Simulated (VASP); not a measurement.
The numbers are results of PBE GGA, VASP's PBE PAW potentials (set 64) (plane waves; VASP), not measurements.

The input files of a VASP run:

File KPOINTS:
```
Automatic mesh
0
Gamma
5 5 7
0 0 0
```

**INCAR**
```
ALGO = Normal
EDIFF = 1E-6
ENCUT = 300
GGA = PE
ISIF = 2
ISMEAR = -1
LASPH = .TRUE.
LCHARG = .FALSE.
LREAL = .FALSE.
LWAVE = .FALSE.
NELM = 100
PREC = Accurate
SIGMA = 0.01
SYSTEM = MgH2
```

**POSCAR**
```
MgH2
4.520
  1.0000000000   0.0000000000   0.0000000000
  0.0000000000   1.0000000000   0.0000000000
  0.0000000000   0.0000000000   0.6681415929
Mg H
2 4
Cart
 -0.0085630000  -0.0218680000   0.0003494381
  0.5092870000   0.4927270000   0.3398635841
  0.3176560000   0.3041030000   0.0072787345
  0.7949300000   0.2104460000   0.3324064558
  0.2000860000   0.8058380000   0.3298287655
  0.6866040000   0.7087540000  -0.0075152566
```

POTCAR, in this order: Mg H (PBE.64 set). Program: vasp_std.

Output of the run:

File OUTCAR:
```
 ion  position               nearest neighbor table
   1  0.991  0.978  0.001-   6 1.84   5 1.93   5 1.96   4 2.04   4 2.05   3 2.08   2 3.43   2 3.45
                             2 3.52   2 3.54   2 3.54   2 3.56   2 3.62   2 3.64
   2  0.509  0.493  0.509-   4 1.82   6 1.92   3 1.93   3 1.94   5 1.99   6 2.02   1 3.43   1 3.45
                             1 3.52   1 3.54   1 3.54   1 3.56   1 3.62   1 3.64
   3  0.318  0.304  0.011-   2 1.93   2 1.94   1 2.08
   4  0.795  0.210  0.498-   2 1.82   1 2.04   1 2.05
   5  0.200  0.806  0.494-   1 1.93   1 1.96   2 1.99
   6  0.687  0.709  0.989-   1 1.84   2 1.92   2 2.02
  LATTYP: Found a simple tetragonal cell.
 ALAT       =     4.5200000000
 C/A-ratio  =     0.6681415929
 Subroutine PRICEL returns:
 Original cell was already a primitive cell.
 Subroutine GETGRP returns: Found  1 space group operations
The static configuration has the point symmetry C_1 .
The dynamic configuration has the point symmetry C_1 .
 Subroutine INISYM returns: Found  1 space group operations
 Subroutine IBZKPT returns following result:
 Found     88 irreducible k-points:

 Following reciprocal coordinates:
            Coordinates               Weight
  0.000000  0.000000  0.000000      1.000000
  0.200000  0.000000  0.000000      2.000000
...
```

OSZICAR:
```
       N       E                     dE             d eps       ncg     rms          rms(c)
DAV:   1    -0.308916766280E+01   -0.30892E+01   -0.23225E+03  1424   0.469E+02
DAV:   2    -0.182353759563E+02   -0.15146E+02   -0.14372E+02  1824   0.690E+01
DAV:   3    -0.187000339132E+02   -0.46466E+00   -0.46466E+00  1864   0.166E+01
DAV:   4    -0.187009558932E+02   -0.92198E-03   -0.92198E-03  1992   0.745E-01
DAV:   5    -0.187009585383E+02   -0.26451E-05   -0.26452E-05  1904   0.307E-02    0.645E+00
DAV:   6    -0.178057190756E+02    0.89524E+00   -0.71054E-01  1568   0.498E+00    0.336E+00
DAV:   7    -0.174904323575E+02    0.31529E+00   -0.96936E-01  1664   0.625E+00    0.517E-01
DAV:   8    -0.174991269908E+02   -0.86946E-02   -0.20904E-02  1728   0.109E+00    0.984E-02
DAV:   9    -0.174990039672E+02    0.12302E-03   -0.10038E-03  2072   0.227E-01    0.230E-02
DAV:  10    -0.174990364852E+02   -0.32518E-04   -0.81296E-05  1808   0.687E-02    0.114E-02
DAV:  11    -0.174990373714E+02   -0.88622E-06   -0.13228E-05  1832   0.243E-02    0.291E-03
DAV:  12    -0.174990377379E+02   -0.36644E-06   -0.12784E-06  1544   0.948E-03
   1 F= -.17499038E+02 E0= -.17499038E+02  d E =-.224288E-12
```

**OUTCAR**
```
------------------------ aborting loop because EDIFF is reached ----------------------------------------
  FORCE on cell =-STRESS in cart. coord.  units (eV):
  Direction    XX          YY          ZZ          XY          YZ          ZX
  --------------------------------------------------------------------------------------
  Total       -0.3103465     -0.5133523     -0.7674117     -0.0163486      0.0758697      0.0890967
  in kB       -8.0588612    -13.3303713    -19.9276095     -0.4245299      1.9701324      2.3135998
  external PRESSURE =     -13.7722807 kB  Pullay stress =       0.0000000 kB
  volume of cell :       61.70
      direct lattice vectors                 reciprocal lattice vectors
     4.520000000  0.000000000  0.000000000     0.221238938  0.000000000  0.000000000
     0.000000000  4.520000000  0.000000000     0.000000000  0.221238938  0.000000000
     0.000000000  0.000000000  3.020000000     0.000000000  0.000000000  0.331125828
 POSITION                                       TOTAL-FORCE (eV/Angst)
 -----------------------------------------------------------------------------------
      4.48130      4.42116      0.00158         0.317933      0.652980     -0.059547
      2.30198      2.22713      1.53618        -0.433358      0.213816     -0.117087
      1.43581      1.37455      0.03290        -0.272275     -0.144576     -0.072697
      3.59308      0.95122      1.50248         0.548182     -0.507917      0.017191
      0.90439      3.64239      1.49083        -0.066262     -0.047345      0.082787
      3.10345      3.20357      2.98603        -0.094221     -0.166958      0.149352
 -----------------------------------------------------------------------------------
    total drift:                                0.000012      0.000162      0.000280
  FREE ENERGIE OF THE ION-ELECTRON SYSTEM (eV)
  ---------------------------------------------------
  free  energy   TOTEN  =       -17.4990377379 eV

  energy  without entropy=      -17.4990377379  energy(sigma->0) =      -17.49903774
```
(Selected blocks of OUTCAR.)

**OUTCAR**
```
 val. band max:       -0.5853508191   @ k =   0.2000   0.0000   0.0000

 cond. band min:       3.1939265240   @ k =  -0.4000  -0.4000   0.4286


 Fermi energy:        -0.3391148058

 k-point     1 :       0.0000    0.0000    0.0000
  band No.  band energies     occupation
      1      -7.0216      2.00000
      2      -2.1288      2.00000
      3      -2.0272      2.00000
      4      -0.9532      2.00000
      5       4.0478      0.00000
      6       4.3279      0.00000
      7       8.4211      0.00000
      8       8.6838      0.00000

 k-point     2 :       0.2000    0.0000    0.0000
  band No.  band energies     occupation
      1      -6.7593      2.00000
      2      -3.1853      2.00000
      3      -1.9291      2.00000
      4      -0.5854      2.00000
      5       3.9995      0.00000
      6       5.2935      0.00000
      7       7.0882      0.00000
      8       9.0311      0.00000

 k-point     3 :       0.0000    0.2000    0.0000
  band No.  band energies     occupation
      1      -6.7592      2.00000
      2      -3.2056      2.00000
      3      -1.8717      2.00000
      4      -0.6330      2.00000
      5       4.1280      0.00000
      6       5.1589      0.00000
      7       6.9514      0.00000
      8       9.2523      0.00000

 k-point     4 :       0.4000    0.0000    0.0000
  band No.  band energies     occupation
      1      -5.9929      2.00000
      2      -4.7240      2.00000
      3      -1.4614      2.00000
      4      -0.7964      2.00000
      5       4.2832      0.00000
      6       5.3645      0.00000
      7       7.8525      0.00000
      8      10.1293      0.00000

 k-point     5 :       0.0000    0.4000    0.0000
  band No.  band energies     occupation
      1      -5.9897      2.00000
      2      -4.7353      2.00000
      3      -1.4255      2.00000
      4      -0.8109      2.00000
      5       4.2841      0.00000
      6       5.2861      0.00000
      7       7.8059      0.00000
...
```

At this cut-off the stress carries a Pulay error, which pulls relaxed volumes low.

The structure is a typed MgH2 crystal (P4_2/mnm). The cell was not relaxed at this level, atoms are displaced from their ideal sites.
